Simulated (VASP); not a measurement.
A 63-atom supercell of InP (zinc blende) holds P vacancy in charge state -2. Its total moment is held at 1 and at 3 μB, each state at its own PBE geometry, with no further relaxation in HSE06. The numbers are results of HSE06 screened hybrid, VASP's PBE PAW potentials (set 64) (plane waves; VASP), not measurements. Settings: PREC = Normal, LREAL = Auto, ISYM = 0, NELECT = 253.0, EDIFF = 1E-5, 400 eV cut-off, 1×1×1 Γ-centred mesh, Gaussian smearing of 0.050 eV, potentials In P.

The cell is charged, with a uniform compensating background. The supercell is sampled at Γ alone, which is coarse: total energies, pressure and levels can be off, energies of defects by several tenths of an eV.

**Question.** Which spin state lies lower, and by how much?

**Answer.** The state with 1 μB lies lower, by 0.29 eV.

The cell is a supercell with a defect, built from InP (zinc blende). The cell's shape and the atoms' positions come from PBE relaxations.
